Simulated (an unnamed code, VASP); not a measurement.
# MoS2 (armchair MoS2 ribbon N=9 bare edges) in two plane-wave programs

Aim: how closely do two programs agree when they are given the same cell, functional and k mesh? Of the first pair: The structure shown is the start of the unnamed-code relaxation below; VASP solves that cell, so the two are compared at the walk's first step.

Main program and level: unnamed code; plane waves, with VASP 6.6.1 beside it; PBE.

### 1. Set-up

The cell holds 27 atoms: 9 Mo and 18 S. Its edges and angles: a = 19.720 Å, b = 10.120 Å, c = 5.367 Å, α = 90.0°, β = 90.0°, γ = 90.0°. Vacuum lies along a and b. The structure's axis is c.

### 2. The unnamed code: relaxation, PBE

The unnamed code runs on its default PAW (the set named soft_2) files.

The two programs are compared at the cell with which this relaxation starts, whose forces are those of its first step.

input.yaml

```yaml
crystal:
  lattice:
    - [19.72, 0.0, 0.0]
    - [0.0, 10.12, 0.0]
    - [0.0, 0.0, 5.3673135906]
  atoms:
    - { symbol: Mo, position: [0.185967825, 0.5, 0.021887142], spin: 0.3 }
    - { symbol: Mo, position: [0.338209799, 0.5, 0.994335355] }
    - { symbol: Mo, position: [0.5, 0.5, 0.001139288] }
    - { symbol: Mo, position: [0.661790201, 0.5, 0.994335355] }
    - { symbol: Mo, position: [0.814032175, 0.5, 0.021887142], spin: 0.3 }
    - { symbol: S, position: [0.172892734, 0.653656591, 0.324247873] }
    - { symbol: S, position: [0.172892734, 0.346343409, 0.324247873] }
    - { symbol: S, position: [0.336626966, 0.651564004, 0.334375284] }
    - { symbol: S, position: [0.336626966, 0.348435996, 0.334375284] }
    - { symbol: S, position: [0.5, 0.655307627, 0.333937074] }
    - { symbol: S, position: [0.5, 0.344692373, 0.333937074] }
    - { symbol: S, position: [0.663373034, 0.651564004, 0.334375284] }
    - { symbol: S, position: [0.663373034, 0.348435996, 0.334375284] }
    - { symbol: S, position: [0.827107266, 0.653656591, 0.324247873] }
    - { symbol: S, position: [0.827107266, 0.346343409, 0.324247873] }
    - { symbol: Mo, position: [0.253439167, 0.5, 0.50839003] }
    - { symbol: Mo, position: [0.419407324, 0.5, 0.499564737] }
    - { symbol: Mo, position: [0.580592676, 0.5, 0.499564737] }
    - { symbol: Mo, position: [0.746560833, 0.5, 0.50839003] }
    - { symbol: S, position: [0.258342149, 0.657922582, 0.828684636] }
    - { symbol: S, position: [0.258342149, 0.342077418, 0.828684636] }
    - { symbol: S, position: [0.419459022, 0.65466453, 0.833350214] }
    - { symbol: S, position: [0.419459022, 0.34533547, 0.833350214] }
    - { symbol: S, position: [0.580540978, 0.65466453, 0.833350214] }
    - { symbol: S, position: [0.580540978, 0.34533547, 0.833350214] }
    - { symbol: S, position: [0.741657851, 0.657922582, 0.828684636] }
    - { symbol: S, position: [0.741657851, 0.342077418, 0.828684636] }
magnetization:
  spin_polarized: true
kpoints:
  mp_grid: { grid: [1, 1, 12] }
  band_path: { path: ["Γ", Z], npoints: 90 }
scf:
  occupations: { method: fermi_dirac, width: 0.05 }
hamiltonian:
  xc: pbe
relax:
  max_steps: 40
  f_tol: 0.02
output:
  stress: true
```

Command:

```console
$ dft run input.yaml --threads 4 --pin off --max-ram 16384MiB --backend cpu --events-out ev --progress --plain --runs-dir out
```

Numbers of over 12 decimals in the logs are rounded to 6 here.

The program printed:

```text
Warning: output.stress: scf.convergence.dr2_threshold = 1e-7 eV (the SCF's general default) is looser than the 2.7e-9 eV advised for a printed stress (1e-10 eV for each atom of the cell: 27). What an SCF threshold leaves in a stress goes as its square root, and in the free energy as the threshold itself, and one threshold admits the most on a small cell: [figures from the program's tests cut] Every solve of this run  [...]
Engine: dft, x86_64-unknown-linux-gnu
Pseudopotentials: kind: paw
Pseudopotential: Mo, paw, valence charge 14, recommended cutoff 420 eV (normal), Mo.paw
Pseudopotential: S, paw, valence charge 6, recommended cutoff 420 eV (normal), S.paw
Functional definition: PBE
  parameter kappa = 0.804
  parameter beta = 0.066725
  exchange = pbe_x(kappa = kappa, mu = beta*pi^2/3)
  correlation = pbe_c(beta = beta)
Crystal: 27 atoms, lattice volume = 1071.135 Å³
Basis set: ecut = 420 eV, 20849 PW (Γ), exchange–correlation on 270×144×72 points (8 copies of the dense FFT grid, shifted against one another)
Bands: 145, of which v1, the nominal top of the filled ones, is band 117 counted from 1 (116 counted from 0)
Symmetry: 4 space group operations
Space group: Pmm2 (ITA 25), of the structure as read, at distance tolerance 1.0e-4 Å
Magnetic group: BNS 25.57 (UNI 155), of the structure as read, at distance tolerance 1.0e-4 Å
k-points: 7 of 12 (time reversal used)
Non-local potential: Mo, projectors of the file, l = 0: 3, l = 1: 2, l = 2: 2, l = 3: 1
Non-local potential: S, projectors of the file, l = 0: 2, l = 1: 2, l = 2: 2
PAW form: soft (Blöchl's): semilocal exchange-correlation on the pseudo side does not see the compensation charge
PAW one-centre angular grid: Mo, 590 points (default); XC on 64 Gauss nodes
PAW one-centre angular grid: S, 110 points (default); XC on 64 Gauss nodes
Initial density: superposition of atomic densities (neutral atoms: chi_scale 0, normalization atom)
Starting moments: Σ|m| = 0.6 μB on 2 of 27 sites
Initial wavefunctions: pseudopotential atomic-orbital guess
Functional: x = pbe(κ = 0.804, μ = 0.219515), c = pbe(β = 0.066725)
SCF iter   1: F=—  HF=-60871.412375 eV  |F-HF|=—  |Δ(HF+E_count)|=         —  Δρ=3.05e-2 (↑3.05e-2 ↓2.97e-2)  dr2=6.14e1  dr2_m=1.30e-2  M=0.035 μB ∫|m|=0.490 μB  β_m=0.30  ethr=3.10e-3  ⟨swp⟩=7.3  Hψ=9095  notcnv=0
Mixer restart at iter 1: flushing history
preconditioner: auto → Resta (q_TF=auto, 2.117 Å⁻¹)  ε∞=4.1  [insulator: Δε(μ)=0.243 eV  Ē_g=8.237 eV  σ=0.050 eV  W_gap=0.84  n_scr=168 (ndim 8)  ℏωp=14.4 eV  f_vac=0.476  D(μ)=0.77/eV (n_scr^D=2)  ε∞_Penn≈4.1  vacuum switching on, ρ_ref=4.9e-3 e/Å³]
spin=Collinear: Resta preconditioning applied to the charge; magnetization (m = ρ↑ − ρ↓) channel mixes plain (no charge-response kernel on spin).
SCF iter   2: F=—  HF=-60860.096231 eV  |F-HF|=—  |Δ(HF+E_count)|=    1.13e1  Δρ=1.29e-2 (↑1.29e-2 ↓1.25e-2)  dr2=1.08e1  dr2_m=7.22e-3  M=0.002 μB ∫|m|=0.471 μB  β_m=0.35  ethr=3.10e-3  ⟨swp⟩=3.0  Hψ=4157  notcnv=0  defer=222
SCF iter   3: F=—  HF=-60857.825387 eV  |F-HF|=—  |Δ(HF+E_count)|=    2.27e0  Δρ=7.46e-3 (↑7.40e-3 ↓7.46e-3)  dr2=2.74e0  dr2_m=3.09e-3  M=0.012 μB ∫|m|=0.423 μB  β_m=0.47  ethr=3.10e-3  ⟨swp⟩=3.0  Hψ=3319  notcnv=0  defer=208
SCF iter   4: F=—  HF=-60857.381288 eV  |F-HF|=—  |Δ(HF+E_count)|=   4.44e-1  Δρ=3.30e-3 (↑3.30e-3 ↓3.21e-3)  dr2=8.27e-1  dr2_m=1.31e-3  M=0.004 μB ∫|m|=0.342 μB  β_m=0.50  ethr=1.17e-3  ⟨swp⟩=2.4  Hψ=3110  notcnv=0  defer=208
SCF iter   5: F=—  HF=-60857.303125 eV  |F-HF|=—  |Δ(HF+E_count)|=   7.82e-2  Δρ=1.32e-3 (↑1.25e-3 ↓1.32e-3)  dr2=1.24e-1  dr2_m=6.27e-4  M=0.007 μB ∫|m|=0.267 μB  β_m=0.53  ethr=3.54e-4  ⟨swp⟩=3.1  Hψ=3047  notcnv=0  defer=208
SCF iter   6: F=—  HF=-60857.305294 eV  |F-HF|=—  |Δ(HF+E_count)|=         —  Δρ=7.85e-4 (↑7.41e-4 ↓7.85e-4)  dr2=4.22e-2  dr2_m=1.33e-3  M=0.002 μB ∫|m|=0.141 μB  β_m=0.53  ethr=5.31e-5  ⟨swp⟩=2.0  Hψ=3076  notcnv=0  defer=208
[...]
atom  21  S     -0.00120887     0.00388573    -0.00805385
  atom  22  S      0.00091330    -0.00039761    -0.00096875
  atom  23  S      0.00091330     0.00039761    -0.00096875
  atom  24  S     -0.00091330    -0.00039761    -0.00096875
  atom  25  S     -0.00091330     0.00039761    -0.00096875
  atom  26  S      0.00120887    -0.00388573    -0.00805385
  atom  27  S      0.00120887     0.00388573    -0.00805385
  max |Σ_I F_I| component: 2.13e-6 eV/Å
--- Stress (GPa, compression-positive) ---
        0.015855       0.000000       0.000000
        0.000000       0.043680       0.000000
        0.000000       0.000000       1.478003
  P = ⅓ Tr σ = 0.5125 GPa (5.125 kbar)
--- Band table (eV; the first three rows and the last of 14) ---
  k-point 0 ↑: bands = [... 113 lower, 1.4624, 1.4673, 1.6753, 1.7731, 2.2298, 2.2849, 2.3309, 2.3334, ... 24 higher]
  k-point 1 ↑: bands = [... 113 lower, 1.4619, 1.4756, 1.6548, 1.7410, 2.2676, 2.3208, 2.3237, 2.3304, ... 24 higher]
  k-point 2 ↑: bands = [... 113 lower, 1.4667, 1.4942, 1.6013, 1.6584, 2.3112, 2.3241, 2.3753, 2.4231, ... 24 higher]
  k-point 6 ↓: bands = [... 113 lower, 1.4676, 1.4825, 1.4840, 1.4988, 2.3368, 2.3739, 2.7874, 2.8321, ... 24 higher]
--- Relaxed structure (6 steps of the walk, 6 accepted, 0 SCFs on fresh bases) ---
  F+E_penalty+E_count = -60857.36208042 eV   max|allowed force component| = 1.817e-2 eV/Å
  atoms:
    - { symbol: Mo, position: [0.183772, 0.500000, 0.016414] }
    - { symbol: Mo, position: [0.337445, 0.500000, 0.993596] }
    - { symbol: Mo, position: [0.500000, 0.500000, -0.000182013] }
    - { symbol: Mo, position: [0.662555, 0.500000, 0.993596] }
    - { symbol: Mo, position: [0.816228, 0.500000, 0.016414] }
    - { symbol: S, position: [0.170210, 0.653473, 0.326311] }
    - { symbol: S, position: [0.170210, 0.346527, 0.326311] }
    - { symbol: S, position: [0.335803, 0.652479, 0.334975] }
    - { symbol: S, position: [0.335803, 0.347521, 0.334975] }
    - { symbol: S, position: [0.500000, 0.656004, 0.334360] }
    - { symbol: S, position: [0.500000, 0.343996, 0.334360] }
    - { symbol: S, position: [0.664197, 0.652479, 0.334975] }
    - { symbol: S, position: [0.664197, 0.347521, 0.334975] }
    - { symbol: S, position: [0.829790, 0.653473, 0.326311] }
    - { symbol: S, position: [0.829790, 0.346527, 0.326311] }
    - { symbol: Mo, position: [0.252203, 0.500000, 0.506984] }
    - { symbol: Mo, position: [0.418933, 0.500000, 0.498452] }
    - { symbol: Mo, position: [0.581067, 0.500000, 0.498452] }
    - { symbol: Mo, position: [0.747797, 0.500000, 0.506984] }
    - { symbol: S, position: [0.257208, 0.658640, 0.829978] }
    - { symbol: S, position: [0.257208, 0.341360, 0.829978] }
    - { symbol: S, position: [0.418978, 0.655436, 0.833879] }
    - { symbol: S, position: [0.418978, 0.344564, 0.833879] }
    - { symbol: S, position: [0.581022, 0.655436, 0.833879] }
    - { symbol: S, position: [0.581022, 0.344564, 0.833879] }
    - { symbol: S, position: [0.742792, 0.658640, 0.829978] }
    - { symbol: S, position: [0.742792, 0.341360, 0.829978] }
```

It took 12 min on 4 threads of Intel Xeon Platinum 8259CL at 2.50GHz (Skylake/Cascade Lake), shared host; peak memory 13 GiB.

Reading the cycles: dr2 is the Hartree energy of the density residual (eV), the measure of convergence; HF is the Harris–Foulkes estimate of the energy, which meets the free energy F at convergence.

(Part 1 of 3 ends here.)

[Lines on the potential files, build, host, timing and source positions are cut from VASP's logs without a mark.]

[Logs are printed without paths, hosts, clocks, repeated set-up lines and the standing remarks that a program may print on its own settings, such as how far it seeks lower states.]

[Hosts, paths, dates, database ids (printed as entryN), source tags and the programs' standing remarks are cut or masked in the printed files.]

[VASP runs that did not converge can be left out without a line of their own.]
